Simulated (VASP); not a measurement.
VASP runs on La$_{3}$TlC (space group Pm-3m) share one base input (LDA (Ceperley-Alder, Perdew-Zunger), plane waves, VASP's LDA PAW potentials (set 64)) and change the settings named in each case.

### KPOINTS
```
Automatic mesh
0
Gamma
5 5 5
0 0 0
```

File POSCAR:
```
La3TlC
1
    5.3251460000     0.0000000000     0.0000000000
    0.0000000000     5.3251460000     0.0000000000
    0.0000000000     0.0000000000     5.3251460000
La Tl C
3 1 1
Direct
  0.5000000000   0.0000000000   0.5000000000
  0.0000000000   0.5000000000   0.5000000000
  0.5000000000   0.5000000000   0.0000000000
  0.0000000000   0.0000000000   0.0000000000
  0.5000000000   0.5000000000   0.5000000000
```

**INCAR**
```
ALGO = Normal
EDIFF = 1E-6
ENCUT = 400
ISIF = 2
ISMEAR = 0
LASPH = T
LCHARG = F
LMAXMIX = 6
LREAL = F
LWAVE = F
NELM = 100
PREC = Accurate
SIGMA = 0.272
SYSTEM = La3TlC
```

POTCAR, in this order: La Tl_d C (LDA.64 set). Program: vasp_std.

| change | E(σ→0) (eV/atom) | pressure (GPa) | −TS (eV) |
|---|---|---|---|
| base run | -6.1749 | -6.45 | -0.1391 |
| GGA = PS, POTCAR La Tl_d C (PBE.64 set) | -5.9176 | ___ | ___ |
| GGA_COMPAT = .FALSE., LNONCOLLINEAR = .TRUE., LSORBIT = .TRUE., MAGMOM = 0.0 0.0 0.0 0.0 0.0 0.0 0.0 0.0 0.0 0.0 0.0 0.0 0.0 0.0 0.0, program vasp_ncl | -6.4285 | -6.61 | -0.1432 |
| KPOINTS 1×1×1 Γ-centred mesh | -4.2247 | -4.21 | -1.2052 |

Task: What belongs in the gaps?

Result: 
- GGA = PS, POTCAR La Tl_d C (PBE.64 set), pressure (GPa): -4.97
- GGA = PS, POTCAR La Tl_d C (PBE.64 set), −TS (eV): -0.1363

Energies of different potentials or functionals have different zeros.  Unless said otherwise, spin-orbit coupling is left out, though it shifts the bands of the heavy elements here. At 400 eV the pressure can carry a Pulay error.

Left out are runs that ran out of time, are held back, or changed the cell or the kind of run, fixed moments of cells without a moment, rows past the twelfth, gaps on odd meshes, pressures of charged cells and columns that move by less than the noise.

The structure comes from a computed database's La3TlC entry (Pm-3m); how it stands against other phases isn't given here. The cell was not relaxed at this level, its lattice was scaled by up to 2.5 %.
